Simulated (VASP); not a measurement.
Hg3ZnSe4 (ordered alloy cell): computed properties

Computed with PBEsol GGA, VASP's PBE PAW potentials (set 64) (plane waves; VASP 6.6.1).

```
Item                                                                                     Value
----------------------------------  ----------------------------------------------------------
space group                                                                          R3m (160)
cell                                a = b = 4.248 Å, c = 41.873 Å, α = β = 90.00°, γ = 120.00°
volume per atom                                                                 27.27 Å^3/atom
band gap (over mesh and band path)                    none (metal, semimetal or under 0.01 eV)
density                                                                             7.48 g/cm³
```

Hg₃ZnSe₄ has the trigonal space group R3m, hexagonal axes (No. 160), Pearson symbol hR8. Lattice parameters: a = b = 4.2480 Å, c = 41.8734 Å, α = β = 90.00°, γ = 120.00°. Zn on 3a is surrounded by 4 Se at 2.440–2.539 Å (tetrahedral). Se1 on 3a sees 3 Zn at 2.539 Å and 1 Hg at 2.650 Å (tetrahedral). Se2 on 3a is surrounded by 4 Hg at 2.638–2.646 Å (tetrahedral). Se3 on 3a is coordinated by 4 Hg at 2.635–2.640 Å (tetrahedral). Se4 on 3a sees 1 Zn at 2.440 Å and 3 Hg at 2.637 Å (tetrahedral). Hg1 on 3a sees 4 Se at 2.646–2.650 Å (tetrahedral). Hg2 on 3a sees 4 Se at 2.638–2.640 Å (tetrahedral). Hg3 on 3a is surrounded by 4 Se at 2.635–2.637 Å (tetrahedral). (Neighbours: up to the widest gap in distance over summed covalent radii, below 1.35, at either atom; cation-cation and far metal-metal contacts left out.)
(The calculation used a cell of 8 atoms; values per cell refer to that cell.)

Unless said otherwise, spin-orbit coupling is left out, though it shifts the bands of the heavy elements here.

The structure was generated: Hg3ZnSe4 was put into an ordered model structure (R3m), which need not be its known phase. It was relaxed first. Symmetry was kept, so distortions that lower it aren't found.
